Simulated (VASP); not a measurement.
Input:

```
CELL_PARAMETERS angstrom
      0.00000     2.85219     2.85219
      2.90923     0.00000     2.85219
      2.90923     2.85219     0.00000
ATOMIC_POSITIONS crystal
  Li 0.25000 0.25000 0.25000
  Li 0.75000 0.75000 0.75000
  S  0.00000 0.00000 0.00000
```

Computed with PBE GGA, VASP's PBE PAW potentials (set 64) (plane waves; VASP). Numerical set-up: 600 eV cut-off, 8×8×8 Γ-centred mesh, Gaussian smearing of 0.050 eV, potentials Li_sv S.

Predict the energy per atom (σ→0).

- energy per atom (σ→0): -3997 meV/atom

The absolute energy has meaning only against runs of the same code, potentials and settings.

The compound is Li2S in the antifluorite structure. This cell was strained or had an atom moved on purpose.
